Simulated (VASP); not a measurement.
# Na in VASP: a series of runs

Na is run at these levels: PBE; tasks: single point.

Everything below comes from runs of VASP 6.6.1. Logs are shortened: lines on timing, memory, paths and dates and some standing lists are left out, and cuts for length are marked.

### Step 1. The cell of the first run

The cell holds a slab with vacuum, 16 atoms: a = 8.460 Å, b = 7.327 Å, c = 20.973 Å, α = 90.00°, β = 90.00°, γ = 54.74°.

### Step 2. Single point, PBE

Input file INCAR:

```
SYSTEM = Na
PREC = Accurate
ENCUT = 520
EDIFF = 1E-6
ISMEAR = -1
SIGMA = 0.15
LREAL = Auto
LASPH = .True.
NELM = 100
ALGO = Normal
ISIF = 2
LWAVE = .False.
LCHARG = .True.
GGA = PE
LELF = .True.
LVHAR = .True.
NBANDS = 70
```

Input file KPOINTS:

```
Automatic mesh
0
Gamma
  2 2 1
  0 0 0
```

Input file POSCAR:

```
Na
1.0
    8.4600000000      0.0000000000      0.0000000000
    4.2300000000      5.9821230000      0.0000000000
    0.0000000000      0.0000000000     20.9731850000
Na
16
Direct
   -0.2500032179      0.5000064358      0.0476799303
    0.2499967821      0.5000064358      0.0476799303
   -0.2499980776      0.9999961552      0.0476799303
    0.2500019224      0.9999961552      0.0476799303
    0.0612146637     -0.0481267269      0.1863188638
    0.4862451735     -0.0038615054      0.1803684085
    0.0073519888      0.4074473226      0.2021438327
    0.5389511684      0.3898281597      0.1892511795
   -0.2678912732      0.5028983857      0.3066296321
    0.1813770067      0.5377187998      0.3228932563
   -0.2335995658      1.0463007865      0.3402678229
    0.2461069992      0.9884952215      0.3482923552
   -0.0553934862      0.0449004476      0.5036526403
    0.4811132863     -0.0571201896      0.5126260032
   -0.0010843801      0.4493555214      0.4936255509
    0.5353038427      0.4497232839      0.4682121480
```

Potentials or basis: VASP PAW PBE potentials, release 64 (Na_pv).

Launch:

```console
> cat potpaw_PBE.64/Na_pv/POTCAR > POTCAR
> mpirun -np 1 vasp_std > vasp.out
```

OUTCAR:

```text
SYSTEM = Na
   PREC = Accurate
   ENCUT = 520
   EDIFF = 1E-6
   ISMEAR = -1
   LREAL = Auto
   LASPH = .True.
   NELM = 100
   ISIF = 2
   GGA = PE

 ion  position               nearest neighbor table
   1  0.750  0.500  0.048-
   2  0.250  0.500  0.048-
   3  0.750  1.000  0.048-
   4  0.250  1.000  0.048-
   5  0.061  0.952  0.186-
   6  0.486  0.996  0.180-
[... 8 lines left out ...]
  15  0.999  0.449  0.494-
  16  0.535  0.450  0.468-

  LATTYP: Found a base centered orthorhombic cell.
 ALAT       =     8.4600000000
 B/A-ratio  =     1.4142134752
 C/A-ratio  =     2.4790998818

  Lattice vectors:

 A1 = (   4.2300000000,  -5.9821230000,   0.0000000000)
 A2 = (   4.2300000000,   5.9821230000,   0.0000000000)
 A3 = (   0.0000000000,   0.0000000000,  20.9731850000)

Analysis of symmetry for initial positions (statically):
=====================================================================
 Subroutine PRICEL returns:
 Original cell was already a primitive cell.

 Routine SETGRP: Setting up the symmetry group for a
 base centered orthorhombic supercell.

 Subroutine GETGRP returns: Found  1 space group operations
 (whereof  1 operations were pure point group operations)
 out of a pool of  8 trial point group operations.

The static configuration has the point symmetry C_1 .

Analysis of symmetry for dynamics (positions and initial velocities):
=====================================================================
 Subroutine PRICEL returns:
 Original cell was already a primitive cell.

 Routine SETGRP: Setting up the symmetry group for a
 base centered orthorhombic supercell.

 Subroutine GETGRP returns: Found  1 space group operations
 (whereof  1 operations were pure point group operations)
 out of a pool of  8 trial point group operations.

The dynamic configuration has the point symmetry C_1 .

 Subroutine INISYM returns: Found  1 space group operations
 (whereof  1 operations are pure point group operations),
 and found     1 'primitive' translations

----------------------------------------------------------------------------------------

                                     Primitive cell

  volume of cell :    1061.4269

  direct lattice vectors                    reciprocal lattice vectors
     8.460000000  0.000000000  0.000000000     0.118203310 -0.083582367  0.000000000
     4.230000000  5.982123000  0.000000000     0.000000000  0.167164734  0.000000000
     0.000000000  0.000000000 20.973185000     0.000000000  0.000000000  0.047679930

  length of vectors
     8.460000000  7.326574615 20.973185000     0.144768900  0.167164734  0.047679930

  position of ions in fractional coordinates (direct lattice)
     0.749996782  0.500006436  0.047679930
     0.249996782  0.500006436  0.047679930
     0.750001922  0.999996155  0.047679930
     0.250001922  0.999996155  0.047679930
     0.061214664  0.951873273  0.186318864
     0.486245174  0.996138495  0.180368409
[... 8 lines left out ...]
     0.998915620  0.449355521  0.493625551
     0.535303843  0.449723284  0.468212148

  ion indices of the primitive-cell ions
   primitive index   ion index
                 1           1
                 2           2
                 3           3
                 4           4
                 5           5
                 6           6
[... 8 lines left out ...]
                15          15
                16          16

----------------------------------------------------------------------------------------

 KPOINTS: Automatic mesh

Automatic generation of k-mesh.
 Grid dimensions read from file:
 generate k-points for:    2    2    1

 Generating k-lattice:

  Cartesian coordinates                     Fractional coordinates (reciprocal lattice)
     0.059101655 -0.041791183  0.000000000     0.500000000  0.000000000  0.000000000
     0.000000000  0.083582367  0.000000000     0.000000000  0.500000000  0.000000000
     0.000000000  0.000000000  0.047679930     0.000000000  0.000000000  1.000000000

  Length of vectors
     0.072384450  0.083582367  0.047679930

  Shift w.r.t. Gamma in fractional coordinates (k-lattice)
     0.000000000  0.000000000  0.000000000

 Subroutine IBZKPT returns following result:
 ===========================================

 Found      4 irreducible k-points:

 Following reciprocal coordinates:
            Coordinates               Weight
  0.000000  0.000000  0.000000      1.000000
  0.500000  0.000000  0.000000      1.000000
  0.500000  0.500000  0.000000      1.000000
  0.000000  0.500000  0.000000      1.000000
   k-points           NKPTS =      4   k-points in BZ     NKDIM =      4   number of bands    NBANDS=     70
   number of dos      NEDOS =    301   number of ions     NIONS =     16
   total plane-waves  NPLWV = 552960
   dimension x,y,z NGX =    64 NGY =   54 NGZ =  160
   dimension x,y,z NGXF=   128 NGYF=  108 NGZF=  320
   ions per type =              16
   NGX,Y,Z   is equivalent  to a cutoff of  12.58, 12.25, 12.68 a.u.
   NGXF,Y,Z  is equivalent  to a cutoff of  25.15, 24.51, 25.37 a.u.
 SYSTEM =  Na
   PREC   = accura    normal or accurate (medium, high low for compatibility)
   ISTART =      0    job   : 0-new  1-cont  2-samecut
   ICHARG =      2    charge: 1-file 2-atom 10-const
   ISPIN  =      1    spin polarized calculation?
   LNONCOLLINEAR =      F non collinear calculations
   LSORBIT =      F    spin-orbit coupling
   LASPH  =      T    aspherical Exc in radial PAW
   ENCUT  =  520.0 eV  38.22 Ry    6.18 a.u.  15.73 13.62 39.00*2*pi/ulx,y,z
   NELM   =    100;   NELMIN=  2; NELMDL= -5     # of ELM steps
   EDIFF  = 0.1E-05   stopping-criterion for ELM
   LREAL  =      T    real-space projection
   EDIFFG = 0.1E-04   stopping-criterion for IOM
   NSW    =      0    number of steps for IOM
   IBRION =     -1    ionic relax: 0-MD 1-quasi-New 2-CG
   NFREE  =      0    steps in history (QN), initial steepest desc. (CG)
   ISIF   =      2    stress and relaxation
   ISYM   =      2    0-nonsym 1-usesym 2-fastsym
   POTIM  = 0.5000    time-step for ionic-motion
   TEBEG  =    0.0;   TEEND  =   0.0 temperature during run
   PSTRESS=    0.0 pullay stress
   NELECT =     112.0000    total number of electrons
   NUPDOWN=      -1.0000    fix difference up-down
   EMIN   =  10.00;   EMAX   =-10.00  energy-range for DOS
   EFERMI =   0.00;   METHOD = LEGACY
   ISMEAR =    -1;   SIGMA  =   0.15  broadening in eV -4-tet -1-fermi 0-gaus
   EFERMI_NEDOS =   21; number of points for ismear=-14 and -15
   IALGO  =     38    algorithm
   IMIX   =      4    mixing-type and parameters
     AMIX     =   0.40;   BMIX     =  1.00
     AMIX_MAG =   1.60;   BMIX_MAG =  1.00
  volume/ion in A,a.u.               =      66.34       447.68
  Fermi-wavevector in a.u.,A,eV,Ry     =   0.773602  1.461895  8.142539  0.598460
  Thomas-Fermi vector in A             =   1.875481
   LORBIT       =      0    0 simple, 1 ext, 2 COOP (PROOUT), +10 PAW based schemes
   GGA     = PE    functional components
   LHFCALC =     F    Hartree Fock is set to
   AEXX    =    0.0000 exact exchange contribution
   IVDW    =     0    specifies the selected vdW correction
   LEPSILON=     F    determine dielectric tensor
   LRPA    =     F    only Hartree local field effects (RPA)
 non-spin polarized calculation
  energy-cutoff  :      520.00
  volume of cell :     1061.43
 maximum number of plane-waves:     28589
 NGX is ok and might be reduce to    64
   NGX = 31   NGY = 27   NGZ = 77

 number of electron     111.9999994 magnetization

 Free energy of the ion-electron system (eV)
  ---------------------------------------------------
  ext. energy  EPLUGINS =         0.00000000
  ---------------------------------------------------
  free energy    TOTEN  =       -18.79120217 eV

  energy without entropy =      -18.02066699  energy(sigma->0) =      -18.40593458

 E-fermi :  -0.8972     XC(G=0):  -4.4043

 val. band max:       -0.9105834067   @ k =   0.0000   0.0000   0.0000
 cond. band min:      -0.7725358104   @ k =   0.5000   0.5000   0.0000
 fundamental gap:      0.1380475963
 Fermi energy:        -0.8972075349

 k-point     1 :       0.0000    0.0000    0.0000
  band No.  band energies     occupation
      1     -26.3752      2.00000
      2     -26.3568      2.00000
      3     -26.3553      2.00000
      4     -26.3537      2.00000
      5     -26.3463      2.00000
      6     -26.3359      2.00000
[... 60 lines left out ...]
     67       0.6083      0.00009
     68       0.6580      0.00006

 k-point     2 :       0.5000    0.0000    0.0000
  band No.  band energies     occupation
      1     -26.3748      2.00000
      2     -26.3567      2.00000
      3     -26.3552      2.00000
      4     -26.3534      2.00000
      5     -26.3458      2.00000
      6     -26.3357      2.00000
[... 60 lines left out ...]
     67       1.4182      0.00000
     68       1.4789      0.00000

 k-point     3 :       0.5000    0.5000    0.0000
  band No.  band energies     occupation
      1     -26.3750      2.00000
      2     -26.3567      2.00000
      3     -26.3552      2.00000
      4     -26.3528      2.00000
      5     -26.3461      2.00000
      6     -26.3362      2.00000
[... 60 lines left out ...]
     67       1.4156      0.00000
     68       1.4589      0.00000

 k-point     4 :       0.0000    0.5000    0.0000
  band No.  band energies     occupation
      1     -26.3746      2.00000
      2     -26.3567      2.00000
      3     -26.3551      2.00000
      4     -26.3530      2.00000
      5     -26.3456      2.00000
      6     -26.3355      2.00000
[... 60 lines left out ...]
     67       1.5726      0.00000
     68       1.6345      0.00000
 [bands above 68 left out]

------------------------ aborting loop because EDIFF is reached ----------------------------------------

  FORCE on cell =-STRESS in cart. coord.  units (eV):
  Direction    XX          YY          ZZ          XY          YZ          ZX
  --------------------------------------------------------------------------------------
  -------------------------------------------------------------------------------------
  Total       -0.0081349      0.8956147     -1.3128008      0.2727319      0.3911054      0.1442212
  in kB       -0.0122793      1.3518911     -1.9816151      0.4116768      0.5903565      0.2176956
  external PRESSURE =      -0.2140011 kB  Pullay stress =       0.0000000 kB

 VOLUME and BASIS-vectors are now :
 -----------------------------------------------------------------------------
  energy-cutoff  :      520.00
  volume of cell :     1061.43
      direct lattice vectors                 reciprocal lattice vectors
     8.460000000  0.000000000  0.000000000     0.118203310 -0.083582367  0.000000000
     4.230000000  5.982123000  0.000000000     0.000000000  0.167164734  0.000000000
     0.000000000  0.000000000 20.973185000     0.000000000  0.000000000  0.047679930

 POSITION                                       TOTAL-FORCE (eV/Angst)
 -----------------------------------------------------------------------------------
      8.46000      2.99110      1.00000         0.000794     -0.010698      0.076646
      4.23000      2.99110      1.00000        -0.045639     -0.006852      0.070953
     10.57500      5.98210      1.00000         0.037702     -0.024690      0.007074
      6.34500      5.98210      1.00000        -0.014318      0.013486     -0.092818
      4.54430      5.69422      3.90770        -0.235600     -0.236767      0.081977
      8.32730      5.95902      3.78290        -0.017777     -0.283072      0.187300
[... 8 lines left out ...]
     10.35160      2.68810     10.35290         0.133121      0.209142     -0.147407
      6.43100      2.69030      9.81990        -0.312522      0.238832     -0.100113
 -----------------------------------------------------------------------------------
    total drift:                                0.000932     -0.001264     -0.000555

  FREE ENERGIE OF THE ION-ELECTRON SYSTEM (eV)
  ---------------------------------------------------
  free  energy   TOTEN  =       -18.7912021692 eV

  energy  without entropy=      -18.0206669876  energy(sigma->0) =      -18.40593458
```

It took 14 min on 1 thread of Intel Xeon Platinum 8488C (Sapphire Rapids), shared host; peak memory 1 GiB.

What came out:

```yaml
Free_energy: -18.7912 eV
Largest_force: 0.535 eV/Å
Band_gap_on_the_k_mesh: zero (bands 56 and 57 overlap by 0.62 eV)
```

Forces in eV/Å, atoms in the order of the input:
```
Na   0.001 -0.011  0.077
Na  -0.046 -0.007  0.071
Na   0.038 -0.025  0.007
Na  -0.014  0.013 -0.093
Na  -0.236 -0.237  0.082
Na  -0.018 -0.283  0.187
Na   0.274  0.259 -0.380
Na   0.082  0.206 -0.044
Na  -0.035  0.244  0.365
Na   0.186 -0.161  0.103
Na  -0.279 -0.105 -0.049
Na   0.028  0.045 -0.026
Na   0.084 -0.456  0.023
Na   0.114  0.069 -0.076
Na   0.133  0.209 -0.147
Na  -0.313  0.239 -0.100
```

Caveat: the k points lie up to 0.45 Å⁻¹ apart, too coarse for converged energies and pressures of a metal; there is no dipole correction, which matters where the two faces differ.

### Step 3. Single point, PBE

Input file INCAR:

```
SYSTEM = Na
  ALGO = Normal
  EDIFF = 1E-7
  ENCUT = 520
  GGA = PE
  ISIF = 2
  ISMEAR = -1
  LASPH = .TRUE.
  LCHARG = .FALSE.
  LREAL = Auto
  LWAVE = .FALSE.
  NBANDS = 70
  NELM = 60
  PREC = Accurate
  SIGMA = 0.15
```

Input file KPOINTS:

```
k-points
0
G
  2 2 1
  0 0 0
```

Input file POSCAR:

```
Na
1.0
    8.4600000000      0.0000000000      0.0000000000
    4.2300000000      5.9821230000      0.0000000000
    0.0000000000      0.0000000000     20.9731850000
Na
16
Direct
   -0.2500032179      0.5000064358      0.0476799303
    0.2499967821      0.5000064358      0.0476799303
   -0.2499980776      0.9999961552      0.0476799303
    0.2500019224      0.9999961552      0.0476799303
    0.0347283490     -0.0412061069      0.2061680188
    0.5091484546     -0.0652945451      0.1744847051
   -0.0032048551      0.5093175115      0.1675043633
    0.5513476162      0.3982031128      0.1996549403
   -0.2553337177      0.5283742912      0.3101341070
    0.2143323113      0.4635812403      0.3482446753
   -0.2572438114      1.0183174101      0.3251532850
    0.2542338515      1.0462840701      0.3426756594
    0.0314379404     -0.0763274175      0.4831216623
    0.5065544607     -0.0197755880      0.4871124724
   -0.0169981548      0.5065258605      0.5168695170
    0.5181018217      0.4207703519      0.4618945573
```

Potentials or basis: VASP PAW PBE potentials, release 64 (Na_pv).

Launch:

```console
> cat potpaw_PBE.64/Na_pv/POTCAR > POTCAR
> mpirun -np 1 vasp_std > vasp.out
```

Run time: 14 min. Hardware: 1 thread of Intel Xeon Platinum 8488C (Sapphire Rapids), shared host; peak memory 1 GiB.

The run converged. Its results:

| Quantity | Value |
| --- | --- |
| Free energy | -18.9288 eV |
| Largest force | 0.547 eV/Å |
| Band gap on the k mesh | zero (bands 56 and 57 overlap by 0.58 eV) |

Forces on the atoms (eV/Å):
```
Na  -0.110 -0.041 -0.069
Na   0.120 -0.002 -0.043
Na   0.058  0.010  0.034
Na  -0.105  0.010 -0.054
Na   0.150 -0.057 -0.119
Na  -0.018  0.103  0.239
Na   0.061 -0.133  0.327
Na  -0.189  0.149 -0.172
Na   0.037 -0.020  0.182
Na   0.227  0.451 -0.165
Na  -0.073 -0.040  0.117
Na  -0.297 -0.452 -0.084
Na   0.075  0.167 -0.064
Na  -0.100 -0.103 -0.036
Na  -0.073 -0.187 -0.135
Na   0.238  0.144  0.042
```

Levels at points of the mesh, in eV from the Fermi level:
```tsv
k point	band 54	band 55	band 56	band 57	band 58	band 59
(0.00, 0.00, 0.00)	0.07	0.07	0.12	0.45	0.51	0.53
(0.50, 0.00, 0.00)	-0.86	-0.18	-0.17	0.19	0.26	0.31
(0.50, 0.50, 0.00)	-0.84	-0.20	-0.16	0.14	0.29	0.30
(0.00, 0.50, 0.00)	-0.91	-0.67	-0.63	-0.46	-0.41	0.33
```

Caveat: the k points lie up to 0.45 Å⁻¹ apart, too coarse for converged energies and pressures of a metal; there is no dipole correction, which matters where the two faces differ.

The gap in the log of VASP goes by the Fermi energy; the results here count the filled bands.